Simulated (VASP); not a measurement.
All values below come from r2SCAN meta-GGA, VASP's PBE PAW potentials (set 64) (plane waves; VASP 6.6.1).

The input files of a VASP run:

POSCAR:
```
ZnF2
1
    4.7058168384     0.0000000000     0.0000000000
   -0.0000000000     4.7058168384     0.0000000000
    0.0000000000     0.0000000000     3.1339948109
Zn F
2 4
Direct
  1.0000000000   0.0000000000   0.0000000000
  0.5000000000   0.5000000000   0.5000000000
  0.3031916118   0.3031916118   0.0000000000
  0.8031916118   0.1968083882   0.5000000000
  0.1968083882   0.8031916118   0.5000000000
  0.6968083882   0.6968083882   0.0000000000
```

INCAR:
```
LASPH=T
NELM=100   ! most electronic steps
CSHIFT=0.1
NBANDS=93
SIGMA=0.01   ! width (eV)
LOPTICS=T
ENCUT=520   ! plane-wave cut-off (eV)
LPEAD=T
NEDOS=1001
SYSTEM=ZnF2
LCHARG=F
PREC=Accurate
ISMEAR=0
ALGO=Normal   ! blocked Davidson
LWAVE=F
LMAXMIX=4
METAGGA=R2SCAN
EDIFF=1E-7   ! SCF stop (eV)
LMIXTAU=T
LREAL=F
```

**KPOINTS**
```
Automatic mesh
0
Gamma
6 6 9
0 0 0
```

POTCAR, in this order: Zn F (PBE.64 set). Program: vasp_std.

Output

### OSZICAR
```
       N       E                     dE             d eps       ncg     rms          rms(c)
DAV:   1     0.474588240097E+03    0.47459E+03   -0.20156E+04 11784   0.778E+02
DAV:   2     0.275826968881E+00   -0.47431E+03   -0.40672E+03  9468   0.239E+02
DAV:   3    -0.588408344614E+02   -0.59117E+02   -0.57494E+02 10643   0.784E+01
DAV:   4    -0.601841140815E+02   -0.13433E+01   -0.13407E+01 10699   0.118E+01
DAV:   5    -0.601870675086E+02   -0.29534E-02   -0.29533E-02 10568   0.541E-01    0.142E+01
DAV:   6    -0.488005396196E+02    0.11387E+02   -0.44534E-01 10388   0.152E+01    0.102E+01
DAV:   7    -0.448947584266E+02    0.39058E+01   -0.10293E+00  9972   0.407E+00    0.425E+00
DAV:   8    -0.505141526043E+02   -0.56194E+01   -0.66382E-01  9708   0.544E+00    0.250E+00
DAV:   9    -0.487400798199E+02    0.17741E+01   -0.12480E-01  9759   0.196E+00    0.197E+00
DAV:  10    -0.474891596586E+02    0.12509E+01   -0.10452E-01 10180   0.277E+00    0.962E-01
DAV:  11    -0.456600819418E+02    0.18291E+01   -0.25796E-01  9711   0.330E+00    0.559E-01
DAV:  12    -0.456684369424E+02   -0.83550E-02   -0.73837E-02 10864   0.971E-01    0.748E-01
DAV:  13    -0.456618682540E+02    0.65687E-02   -0.65895E-04 10390   0.176E-01    0.718E-01
DAV:  14    -0.456538311915E+02    0.80371E-02   -0.77836E-03  9676   0.736E-01    0.116E+00
DAV:  15    -0.456628149804E+02   -0.89838E-02   -0.40589E-03  9631   0.387E-01    0.153E+00
DAV:  16    -0.456673657511E+02   -0.45508E-02   -0.22707E-03 10032   0.488E-01    0.135E+00
DAV:  17    -0.456670483021E+02    0.31745E-03   -0.13696E-04 11433   0.207E-01    0.122E+00
DAV:  18    -0.456669288976E+02    0.11940E-03   -0.11510E-04 10179   0.334E-01    0.985E-01
DAV:  19    -0.456665735023E+02    0.35540E-03   -0.22567E-04 11181   0.249E-01    0.775E-01
DAV:  20    -0.456664904054E+02    0.83097E-04   -0.19456E-04 11774   0.122E-01    0.614E-01
DAV:  21    -0.456663958495E+02    0.94556E-04   -0.71206E-05 10860   0.174E-01    0.398E-01
DAV:  22    -0.456664705115E+02   -0.74662E-04   -0.25285E-04 10199   0.309E-01    0.747E-02
DAV:  23    -0.456665021262E+02   -0.31615E-04   -0.17535E-04 10135   0.530E-02    0.194E-02
DAV:  24    -0.456664963520E+02    0.57742E-05   -0.57519E-06 10550   0.734E-03    0.189E-02
DAV:  25    -0.456665157446E+02   -0.19393E-04   -0.25373E-06 10030   0.134E-02    0.373E-03
DAV:  26    -0.456665223914E+02   -0.66468E-05   -0.19490E-06  9615   0.575E-03    0.304E-03
DAV:  27    -0.456665180414E+02    0.43501E-05   -0.99661E-08  9694   0.246E-03    0.365E-03
DAV:  28    -0.456665198212E+02   -0.17798E-05   -0.24655E-08  8634   0.307E-03    0.178E-03
DAV:  29    -0.456665221057E+02   -0.22845E-05   -0.25870E-08  8697   0.141E-03    0.152E-04
DAV:  30    -0.456665221001E+02    0.55106E-08   -0.87964E-09  6654   0.513E-04
   1 F= -.45666522E+02 E0= -.45666522E+02  d E =-.392984E-18
 imaginary and real dielectric function
```

OUTCAR:
```
------------------------ aborting loop because EDIFF is reached ----------------------------------------
  FORCE on cell =-STRESS in cart. coord.  units (eV):
  Direction    XX          YY          ZZ          XY          YZ          ZX
  --------------------------------------------------------------------------------------
  Total        0.0662763      0.0662763      0.1124544      0.0000000      0.0000000      0.0000000
  in kB        1.5300326      1.5300326      2.5960838      0.0000000      0.0000000      0.0000000
  external PRESSURE =       1.8853830 kB  Pullay stress =       0.0000000 kB
  volume of cell :       69.40
      direct lattice vectors                 reciprocal lattice vectors
     4.705816838  0.000000000  0.000000000     0.212502958  0.000000000  0.000000000
     0.000000000  4.705816838  0.000000000     0.000000000  0.212502958  0.000000000
     0.000000000  0.000000000  3.133994811     0.000000000  0.000000000  0.319081575
 POSITION                                       TOTAL-FORCE (eV/Angst)
 -----------------------------------------------------------------------------------
      0.00000      0.00000      0.00000         0.000000      0.000000      0.000000
      2.35291      2.35291      1.56700         0.000000      0.000000      0.000000
      1.42676      1.42676      0.00000        -0.004415     -0.004415      0.000000
      3.77967      0.92614      1.56700        -0.004415      0.004415      0.000000
      0.92614      3.77967      1.56700         0.004415     -0.004415      0.000000
      3.27905      3.27905      0.00000         0.004415      0.004415      0.000000
 -----------------------------------------------------------------------------------
    total drift:                                0.000000      0.000000      0.000000
  FREE ENERGIE OF THE ION-ELECTRON SYSTEM (eV)
  ---------------------------------------------------
  free  energy   TOTEN  =       -45.6665221001 eV

  energy  without entropy=      -45.6665221001  energy(sigma->0) =      -45.66652210

 plasma frequency squared (from intraband transitions) (eV^2)
  --------------------------------------------------------------------------------------
       0.000       0.000       0.000
       0.000       0.000       0.000
       0.000       0.000       0.000

 plasma frequency squared (from interband transitions, int dw w eps(2)(w)) (eV^2)
  --------------------------------------------------------------------------------------
     533.790       0.000       0.000      -0.000       0.000       0.000
       0.000       0.000     533.790       0.000       0.000       0.000
       0.000       0.000       0.000       0.000     536.364       0.000
```
(Selected blocks of OUTCAR.)

The compound is ZnF2 in the rutile structure. It was relaxed first.
